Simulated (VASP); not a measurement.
Level of theory: HSE06 screened hybrid, VASP's PBE PAW potentials (set 64) (plane waves; VASP 6.6.1).

A VASP calculation is set up with these files.

**INCAR**
```
SYSTEM=SrO
PREC=Accurate; ENCUT=400; LREAL=.FALSE.
LASPH=.TRUE.; ISYM=3
EDIFF=1E-6; NELM=100; ALGO=Normal
LMAXMIX=4
ISMEAR=0; SIGMA=0.01
GGA=PE; LHFCALC=.TRUE.; AEXX=0.25
HFSCREEN=0.2; PRECFOCK=Fast
ISIF=2
LWAVE=.FALSE.; LCHARG=.FALSE.
```

### POSCAR
```
SrO
1
    0.0000000000     2.5582060000     2.5582060000
    2.5582060000     0.0000000000     2.5582060000
    2.5582060000     2.5582060000     0.0000000000
Sr O
1 1
Direct
  0.5000000000   0.5000000000   0.5000000000
  0.0000000000   0.0000000000   0.0000000000
```

KPOINTS:
```
Automatic mesh
0
Gamma
8 8 8
0 0 0
```

POTCAR, in this order: Sr_sv O (PBE.64 set). Program: vasp_std.

What VASP printed:

File OSZICAR:
```
       N       E                     dE             d eps       ncg     rms          rms(c)
DAV:   1    -0.645724206217E+03   -0.64572E+03   -0.70289E+03   704   0.102E+03
DAV:   2    -0.711725836542E+03   -0.66002E+02   -0.61552E+02   980   0.215E+02
DAV:   3    -0.714500867839E+03   -0.27750E+01   -0.27637E+01  1044   0.401E+01
DAV:   4    -0.714541839803E+03   -0.40972E-01   -0.40963E-01   892   0.362E+00
DAV:   5    -0.169663727961E+02    0.69758E+03   -0.50192E+00   700   0.244E+01    0.163E+01
DAV:   6    -0.138792461416E+02    0.30871E+01   -0.97895E+00   744   0.261E+01    0.173E+01
DAV:   7    -0.143282128253E+02   -0.44897E+00   -0.95576E-01   852   0.648E+00    0.127E+01
DAV:   8    -0.142127388553E+02    0.11547E+00   -0.26986E-01   772   0.465E+00    0.573E+00
DAV:   9    -0.142219102456E+02   -0.91714E-02   -0.63855E-02   820   0.213E+00    0.294E+00
DAV:  10    -0.142179688205E+02    0.39414E-02   -0.47109E-03   876   0.776E-01    0.201E+00
DAV:  11    -0.142184135198E+02   -0.44470E-03   -0.36770E-03   960   0.497E-01    0.137E+00
DAV:  12    -0.142186986264E+02   -0.28511E-03   -0.47020E-04   840   0.230E-01    0.790E-01
DAV:  13    -0.142188836695E+02   -0.18504E-03   -0.19919E-04   780   0.145E-01    0.442E-01
DAV:  14    -0.142189886168E+02   -0.10495E-03   -0.39303E-05   816   0.688E-02    0.269E-01
DAV:  15    -0.142190429741E+02   -0.54357E-04   -0.25421E-05   800   0.470E-02    0.168E-01
DAV:  16    -0.142190716688E+02   -0.28695E-04   -0.94654E-06   816   0.292E-02    0.101E-01
DAV:  17    -0.142190855584E+02   -0.13890E-04   -0.35656E-06   796   0.185E-02    0.599E-02
DAV:  18    -0.142190922495E+02   -0.66912E-05   -0.16450E-06   776   0.124E-02    0.360E-02
DAV:  19    -0.142190954042E+02   -0.31547E-05   -0.75516E-07   572   0.828E-03    0.219E-02
DAV:  20    -0.142190969232E+02   -0.15190E-05   -0.42269E-07   516   0.606E-03    0.132E-02
DAV:  21    -0.142190976420E+02   -0.71887E-06   -0.18861E-07   500   0.382E-03
   1 F= -.14219098E+02 E0= -.14219098E+02  d E =-.133443E-18
```

File OUTCAR:
```
------------------------ aborting loop because EDIFF is reached ----------------------------------------
  FORCE on cell =-STRESS in cart. coord.  units (eV):
  Direction    XX          YY          ZZ          XY          YZ          ZX
  --------------------------------------------------------------------------------------
  Total       -0.0100296     -0.0100296     -0.0100296     -0.0000000      0.0000000      0.0000000
  in kB       -0.4799062     -0.4799062     -0.4799062     -0.0000000      0.0000000      0.0000000
  external PRESSURE =      -0.4799062 kB  Pullay stress =       0.0000000 kB
  volume of cell :       33.48
      direct lattice vectors                 reciprocal lattice vectors
     0.000000000  2.558206000  2.558206000    -0.195449467  0.195449467  0.195449467
     2.558206000  0.000000000  2.558206000     0.195449467 -0.195449467  0.195449467
     2.558206000  2.558206000  0.000000000     0.195449467  0.195449467 -0.195449467
  FREE ENERGIE OF THE ION-ELECTRON SYSTEM (eV)
  ---------------------------------------------------
  free  energy   TOTEN  =       -14.2190976420 eV

  energy  without entropy=      -14.2190976420  energy(sigma->0) =      -14.21909764

  exchange ACFDT corr.  =         0.00000000  see jH, gK, PRB 81, 115126
```
(Selected blocks of OUTCAR.)

At this cut-off the stress carries a Pulay error, which pulls relaxed volumes low.

The structure comes from a computed database's SrO entry; how it stands against other phases isn't given here. The cell was not relaxed at this level. The run is one of a series of settings (HFRCUT removed, HFSCREEN = 0.2 against the base run), some of them coarse on purpose.
